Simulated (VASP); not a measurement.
All values below come from PBE GGA with D3 dispersion (zero damping), VASP's PBE PAW potentials (set 64) (plane waves; VASP 6.6.1).

VASP ran on this input.

INCAR:
```
ALGO=Normal
EDIFF=1E-7
ENCUT=520
GGA=PE
ICHARG=11
ISMEAR=0
ISPIN=2
IVDW=11
LASPH=.TRUE.
LCHARG=.FALSE.
LMAXMIX=4
LORBIT=11
LREAL=.FALSE.
LWAVE=.FALSE.
MAGMOM=-0.0 3*0.3
NELM=100
PREC=Accurate
SIGMA=0.05
SYSTEM=Ni3Al
```

File KPOINTS:
```
k-points along high-symmetry lines
15
Line-mode
Reciprocal
  0.000000   0.000000   0.000000 ! GAMMA
  0.000000   0.500000   0.000000 ! X

  0.000000   0.500000   0.000000 ! X
  0.500000   0.500000   0.000000 ! M

  0.500000   0.500000   0.000000 ! M
  0.000000   0.000000   0.000000 ! GAMMA

  0.000000   0.000000   0.000000 ! GAMMA
  0.500000   0.500000   0.500000 ! R

  0.500000   0.500000   0.500000 ! R
  0.000000   0.500000   0.000000 ! X

  0.500000   0.500000   0.500000 ! R
  0.500000   0.500000   0.000000 ! M
```

POSCAR:
```
Ni3Al
1.0
  3.5222206515   0.0000000000   0.0000000000
  0.0000000000   3.5222206515   0.0000000000
  0.0000000000   0.0000000000   3.5222206515
Al Ni
1 3
Cart
  0.0000000000   0.0000000000   0.0000000000
  0.0000000000   1.7611103258   1.7611103258
  1.7611103258   0.0000000000   1.7611103258
  1.7611103258   1.7611103258   0.0000000000
```

POTCAR, in this order: Al Ni (PBE.64 set). Program: vasp_std. Read from the step before: CHGCAR.

Output

OUTCAR:
```
 ion  position               nearest neighbor table
   1  0.000  0.000  0.000-   2 2.49   3 2.49   4 2.49   2 2.49   3 2.49   2 2.49   4 2.49   2 2.49
                             3 2.49   4 2.49   3 2.49   4 2.49
   2  0.000  0.500  0.500-   1 2.49   3 2.49   4 2.49   1 2.49   4 2.49   1 2.49   3 2.49   1 2.49
                             3 2.49   4 2.49   4 2.49   3 2.49
   3  0.500  0.000  0.500-   1 2.49   2 2.49   4 2.49   1 2.49   4 2.49   2 2.49   4 2.49   4 2.49
                             1 2.49   2 2.49   1 2.49   2 2.49
   4  0.500  0.500  0.000-   1 2.49   2 2.49   3 2.49   2 2.49   3 2.49   1 2.49   3 2.49   3 2.49
                             1 2.49   2 2.49   2 2.49   1 2.49
  LATTYP: Found a simple cubic cell.
 ALAT       =     3.5222206515
 Subroutine PRICEL returns:
 Original cell was already a primitive cell.
 Subroutine GETGRP returns: Found 48 space group operations
The static configuration has the point symmetry O_h .
The dynamic configuration has the point symmetry O_h .
The overall configuration has the point symmetry O_h .
 Subroutine INISYM returns: Found 48 space group operations
   k-points           NKPTS =     90   k-points in BZ     NKDIM =     90   number of bands    NBANDS=     20
   number of dos      NEDOS =    301   number of ions     NIONS =      4
   total plane-waves  NPLWV =  21952
   dimension x,y,z NGX =    28 NGY =   28 NGZ =   28
   dimension x,y,z NGXF=    56 NGYF=   56 NGZF=   56
   ions per type =               1   3
   PREC   = accura    normal or accurate (medium, high low for compatibility)
   ISTART =      0    job   : 0-new  1-cont  2-samecut
   ICHARG =     11    charge: 1-file 2-atom 10-const
   ISPIN  =      2    spin polarized calculation?
   LNONCOLLINEAR =      F non collinear calculations
   LSORBIT =      F    spin-orbit coupling
   INIWAV =      1    electr: 0-lowe 1-rand  2-diag
   ENCUT  =  520.0 eV  38.22 Ry    6.18 a.u.   6.55  6.55  6.55*2*pi/ulx,y,z
   NELM   =    100;   NELMIN=  2; NELMDL= -5     # of ELM steps
   EDIFF  = 0.1E-06   stopping-criterion for ELM
   LREAL  =      F    real-space projection
   NLSPLINE    = F    spline interpolate recip. space projectors
   LMAXMIX     =    4 max onsite mixed and CHGCAR
   VOSKOWN=      0    Vosko Wilk Nusair interpolation
   EDIFFG = 0.1E-05   stopping-criterion for IOM
   NSW    =      0    number of steps for IOM
...
```

### OSZICAR
```
       N       E                     dE             d eps       ncg     rms          rms(c)
DAV:   1     0.185407604733E+03    0.18541E+03   -0.15119E+04  7208   0.216E+03
DAV:   2    -0.114229484427E+02   -0.19683E+03   -0.19063E+03  7216   0.366E+02
DAV:   3    -0.204051737981E+02   -0.89822E+01   -0.84054E+01  7652   0.105E+02
DAV:   4    -0.206013786855E+02   -0.19620E+00   -0.19435E+00  8584   0.136E+01
DAV:   5    -0.206071728402E+02   -0.57942E-02   -0.57928E-02  9168   0.212E+00
DAV:   6    -0.206074520070E+02   -0.27917E-03   -0.27916E-03 10240   0.408E-01
DAV:   7    -0.206074565170E+02   -0.45099E-05   -0.45100E-05  9292   0.426E-02
DAV:   8    -0.206074566054E+02   -0.88464E-07   -0.87813E-07  6168   0.458E-03
   1 F= -.22190971E+02 E0= -.22188920E+02  d E =-.410157E-02  mag=     0.6951
```

File OUTCAR:
```



 magnetization (x)

# of ion       s       p       d       tot
------------------------------------------
    1       -0.002  -0.006   0.000  -0.008
    2       -0.004  -0.008   0.357   0.345
    3       -0.004  -0.008   0.357   0.345
    4       -0.004  -0.008   0.357   0.345
--------------------------------------------------
tot         -0.014  -0.031   1.071   1.026
```
(Selected blocks of OUTCAR.)

**OUTCAR**
```
 val. band max:       10.0004621814   @ k =   0.3214   0.5000   0.3214

 cond. band min:      10.0155186810   @ k =   0.1786   0.5000   0.0000



 spin component 1

 k-point     1 :       0.0000    0.0000    0.0000
  band No.  band energies     occupation
      1      -0.2287      1.00000
      2       5.4597      1.00000
      3       6.1443      1.00000
      4       6.1443      1.00000
      5       6.5046      1.00000
      6       6.5046      1.00000
      7       6.5046      1.00000
      8       8.5050      1.00000
      9       8.5050      1.00000
     10       8.5050      1.00000
     11       9.3625      1.00000
     12       9.3625      1.00000
     13       9.6745      1.00000
     14       9.8602      0.99999
     15       9.8602      0.99999
     16       9.8602      0.99999
     17      10.8224      0.00000
     18      10.8224      0.00000
     19      10.8224      0.00000
     20      16.6691      0.00000

 k-point     2 :       0.0000    0.0357    0.0000
  band No.  band energies     occupation
      1      -0.2127      1.00000
      2       5.4654      1.00000
      3       6.1352      1.00000
      4       6.1545      1.00000
      5       6.5074      1.00000
      6       6.5074      1.00000
      7       6.5084      1.00000
      8       8.4959      1.00000
      9       8.4959      1.00000
     10       8.5008      1.00000
     11       9.3534      1.00000
     12       9.3627      1.00000
     13       9.6686      1.00000
     14       9.8111      1.00000
     15       9.8111      1.00000
     16       9.8603      0.99999
     17      10.7501      0.00000
     18      10.8920      0.00000
     19      10.8920      0.00000
     20      16.6738      0.00000

 k-point     3 :       0.0000    0.0714    0.0000
  band No.  band energies     occupation
      1      -0.1648      1.00000
      2       5.4812      1.00000
      3       6.1077      1.00000
      4       6.1850      1.00000
...
```

The density is held fixed in this step, so its total energy and stress have no physical meaning. The occupations, and with them the site moments, are summed over k-points on the band path only, not over a full mesh, so the site moments aren't those of the ground state. The compound is a metal: the listed valence band maximum and conduction band minimum are just the levels next to the Fermi level on this path, not the edges of a gap.

The compound is Ni3Al in the L1_2 structure. It was relaxed first.
